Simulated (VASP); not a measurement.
All values below come from HSE06 screened hybrid, VASP's PBE PAW potentials (set 64) (plane waves; VASP 6.6.1).

A VASP calculation is set up with these files.

POSCAR:
```
AuSi63
21.8741490
  0.5000000091   0.0000000000   0.0000000000
  0.0000000000   0.5000000091   0.0000000000
  0.0000000000   0.0000000000   0.5000000091
Si Au
63 1
Cartesian
  0.2499701452   0.0000965446   0.0001855194
  0.3128366335   0.0622952396   0.0625207461
  0.3749997856   0.1249378605   0.4999310015
  0.4378035794   0.1870939008   0.0623162561
  0.3749584333   0.4997930423   0.1251305712
  0.4377620150   0.0622818645   0.1872158382
  0.4999696959   0.4999476172   0.0000046178
  0.0626224238   0.0625824697   0.0626222776
  0.1251096741   0.1250665892   0.0002099627
  0.1876043261   0.1876574330   0.0627656959
  0.2499863080   0.2499644645   0.0000793224
  0.3124382066   0.3124661272   0.0625759111
  0.3749798554   0.3749892678   0.0000289004
  0.4373712869   0.4373886625   0.0626118927
  0.1251445694   0.0003177088   0.1251495578
  0.1877930899   0.0628984482   0.1876448114
  0.2504334727   0.1251609153   0.1249361934
  0.3143635009   0.1864384274   0.1859215222
  0.3754298445   0.2498513994   0.1245743573
  0.4374068556   0.3124427792   0.1875944901
  0.2499990267   0.0000184250   0.2500137585
  0.3123573723   0.0627678526   0.3123544665
  0.3751999414   0.1249595899   0.2497341331
  0.4374246034   0.1875394582   0.3124921003
  0.3748732982   0.0001826758   0.3748790849
  0.4374331534   0.0625194928   0.4373878155
  0.4999429904   0.2499870922   0.0002423856
  0.0621701466   0.3128039329   0.0623057852
  0.1249420551   0.3750690644   0.4999633731
  0.1871607270   0.4378664678   0.0623927787
  0.0002424512   0.1251002178   0.1251030319
  0.0627892836   0.1877785079   0.1875307679
  0.1247000350   0.2504713690   0.1245537900
  0.1857547257   0.3140012950   0.1855473339
  0.2497313828   0.3752595750   0.1246610121
  0.3123729464   0.4372265786   0.1876519376
  0.4998894363   0.4999722189   0.2500479325
  0.0624206449   0.0623248007   0.3128245872
  0.1250229504   0.1251562782   0.2502236268
  0.1856288293   0.1861602046   0.3151937111
  0.3143513498   0.3136277402   0.3151869097
  0.3748629880   0.3747668739   0.2503035428
  0.4374526272   0.4375908323   0.3127824092
  0.1250921819   0.4998379207   0.3749381061
  0.1872042510   0.0621568801   0.4378354612
  0.2497744845   0.1247896905   0.3754396175
  0.3125309188   0.1875094381   0.4375549079
  0.3756174461   0.2501411256   0.3757213503
  0.4379852620   0.3127589688   0.4379194742
  0.4998697595   0.3750321343   0.1250575758
  0.0623355459   0.4378590988   0.1872314822
  0.0000133913   0.2500011233   0.2500079520
  0.0625979510   0.3125054245   0.3123827706
  0.1248317551   0.3751813084   0.2496591048
  0.1875723529   0.4372916057   0.3123971479
  0.4998983341   0.1250178012   0.3749693874
  0.0620527579   0.1871364983   0.4380515754
  0.1243520816   0.2499874473   0.3757439436
  0.1875144055   0.3125324698   0.4376115525
  0.2501634073   0.3751939367   0.3753494986
  0.3127673373   0.4378967523   0.4377670300
  0.0000643019   0.3750097946   0.3749251577
  0.0625747041   0.4374437692   0.4373760702
  0.2494010052   0.2499277989   0.2500183890
```

File KPOINTS:
```
Automatic mesh
0
Gamma
1 1 1
0 0 0
```

### INCAR
```
# general
SYSTEM   = AuSi63
PREC     = Normal
ENCUT    = 400
LREAL    = Auto
LASPH    = .TRUE.
ISYM     = 0

# electronic loop
EDIFF    = 1E-5
NELM     = 50
NELMIN   = 4
ALGO     = Normal
LMAXMIX  = 6

# smearing
ISMEAR   = 0
SIGMA    = 0.05

# functional
GGA      = PE
LHFCALC  = .TRUE.
AEXX     = 0.25
HFSCREEN = 0.2
PRECFOCK = Fast

# spin
ISPIN    = 2
MAGMOM   = 64*0.0156
NUPDOWN  = 1

# ions
ISIF     = 0

# output
LWAVE    = .FALSE.
LCHARG   = .FALSE.
LORBIT   = 10
```

POTCAR, in this order: Si Au (PBE.64 set). Program: vasp_gam. Read from the step before: WAVECAR.

The supercell is sampled at Γ alone, which is coarse: total energies, pressure and levels can be off, energies of defects by several tenths of an eV.

What does the run give for the energy per atom (σ→0) and the largest force?

```yaml
energy per atom (σ→0): -6.135 eV/atom
largest_force: 0.106 eV/Å
```

### OSZICAR
```
...
DAV:   4    -0.392615917554E+03    0.54334E-02   -0.64637E-03   728   0.195E-01    0.435E+00
DAV:   5    -0.392613672197E+03    0.22454E-02   -0.25073E-03   704   0.126E-01    0.248E+00
DAV:   6    -0.392612986662E+03    0.68554E-03   -0.58520E-04   720   0.448E-02    0.142E+00
DAV:   7    -0.392612741306E+03    0.24536E-03   -0.13313E-04   728   0.292E-02    0.810E-01
DAV:   8    -0.392612665217E+03    0.76088E-04   -0.64193E-05   672   0.156E-02    0.458E-01
DAV:   9    -0.392612645373E+03    0.19844E-04   -0.15933E-05   384   0.835E-03    0.264E-01
DAV:  10    -0.392612642337E+03    0.30362E-05   -0.92183E-06   352   0.593E-03
   1 F= -.39261264E+03 E0= -.39261264E+03  d E =-.589545E-14  mag=     1.0000
```

The cell is a supercell with a defect, built from Si (diamond): Au_Si. The cell's shape comes from a PBE relaxation. The total moment is held at 1 μB, and the run ends in a broken-symmetry spin state: three of gold's silicon neighbours carry about 0.10 μB each, the fourth −0.135 μB. Other spin states weren't compared here.
